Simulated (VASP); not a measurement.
NaI has the cubic space group Fm-3m (No. 225), the rock salt structure, Pearson symbol cF8. Cell: a = 6.3960 Å, b = 6.3960 Å, c = 6.3960 Å, α = 90.00°, β = 90.00°, γ = 90.00°. Na on 4a is coordinated by 6 I at 3.198 Å (octahedral). I on 4b has 6 Na at 3.198 Å (octahedral). (Neighbours: up to the widest gap in distance over summed covalent radii, below 1.35, at either atom; cation-cation and far metal-metal contacts left out.)
(The calculation used a cell of 2 atoms; values per cell refer to that cell.)

Method: PBEsol GGA, VASP's PBE PAW potentials (set 64) (plane waves; VASP). Settings: 480 eV cut-off, 8×8×8 Γ-centred mesh, Gaussian smearing of 0.050 eV, potentials Na_pv I.

Each relaxation starts from this cell; other phases were not tried.

### Question
The cell is relaxed at 1 GPa. What happens?

### Answer
The volume per atom goes from 32.71 to 31.20 Å³ (-4.6 %), and the cell becomes a = b = c = 6.2960 Å, α = β = γ = 90.00°, space group Fm-3m. The gap on the mesh goes from 3.60 to 3.73 eV.

### Question
The cell is relaxed at 5 GPa. What happens?

### Answer
The volume per atom goes from 32.71 to 27.28 Å³ (-16.6 %), and the cell becomes a = 6.0206 Å, b = 6.0206 Å, c = 6.0206 Å, α = 90.00°, β = 90.00°, γ = 90.00°, space group Fm-3m. The gap on the mesh goes from 3.60 to 4.18 eV.

Failed runs are left out, and for metals the shear rows, which the mesh's noise covers.

The compound is NaI in the rock salt structure.
